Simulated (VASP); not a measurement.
VASP runs on Al2Au (space group Fm-3m) share one base input (PBE GGA, plane waves, VASP's PBE PAW potentials (set 64)) and change the settings named in each case.

File POSCAR:
```
Al2Au
1
    0.0000000000     3.0431670000     3.0431670000
    3.0431670000     0.0000000000     3.0431670000
    3.0431670000     3.0431670000     0.0000000000
Al Au
2 1
Direct
  0.2500000000   0.2500000000   0.2500000000
  0.7500000000   0.7500000000   0.7500000000
  0.0000000000   0.0000000000   0.0000000000
```

### KPOINTS
```
Automatic mesh
0
G
9 9 9
0 0 0
```

### INCAR
```
SYSTEM = Al2Au
PREC = Accurate
ENCUT = 300
EDIFF = 1E-6
NELM = 100
ALGO = Normal
LREAL = .FALSE.
LASPH = .TRUE.
ISMEAR = -1
SIGMA = 0.1
GGA = PE
LMAXMIX = 6
LWAVE = .FALSE.
LCHARG = .FALSE.
ISIF = 2
```

POTCAR, in this order: Al Au (PBE.64 set). Program: vasp_std.

```json
[
 {"change": "base run", "E(σ→0) (eV/atom)": "-4.0078", "pressure (GPa)": "-1.68", "−TS (eV)": "-0.0339"},
 {"change": "GGA = PS", "E(σ→0) (eV/atom)": "___", "pressure (GPa)": "___", "−TS (eV)": "___"},
 {"change": "GGA_COMPAT = .FALSE., LNONCOLLINEAR = .TRUE., LSORBIT = .TRUE., MAGMOM = 0.0 0.0 0.0 0.0 0.0 0.0 0.0 0.0 0.0, program vasp_ncl", "E(σ→0) (eV/atom)": "___", "pressure (GPa)": "___", "−TS (eV)": "___"},
 {"change": "KPOINTS 4×4×4 Γ-centred mesh", "E(σ→0) (eV/atom)": "-4.0075", "pressure (GPa)": "-2.51", "−TS (eV)": "-0.0409"}
]
```

Q: Some entries are withheld; supply them.

A: 
- GGA_COMPAT = .FALSE., LNONCOLLINEAR = .TRUE., LSORBIT = .TRUE., MAGMOM = 0.0 0.0 0.0 0.0 0.0 0.0 0.0 0.0 0.0, program vasp_ncl, E(σ→0) (eV/atom): -4.1304
- GGA_COMPAT = .FALSE., LNONCOLLINEAR = .TRUE., LSORBIT = .TRUE., MAGMOM = 0.0 0.0 0.0 0.0 0.0 0.0 0.0 0.0 0.0, program vasp_ncl, pressure (GPa): -2.22
- GGA_COMPAT = .FALSE., LNONCOLLINEAR = .TRUE., LSORBIT = .TRUE., MAGMOM = 0.0 0.0 0.0 0.0 0.0 0.0 0.0 0.0 0.0, program vasp_ncl, −TS (eV): -0.0322
- GGA = PS, E(σ→0) (eV/atom): -4.4829
- GGA = PS, pressure (GPa): -4.64
- GGA = PS, −TS (eV): -0.0337

Energies of different potentials or functionals have different zeros. At this cut-off the stress carries a Pulay error, which pulls relaxed volumes low.

The structure comes from a computed database's Al2Au entry; how it stands against other phases isn't given here. The cell was not relaxed at this level, and it may have been scaled. The electron count is odd and the run is not spin-polarised, which forces a metal.
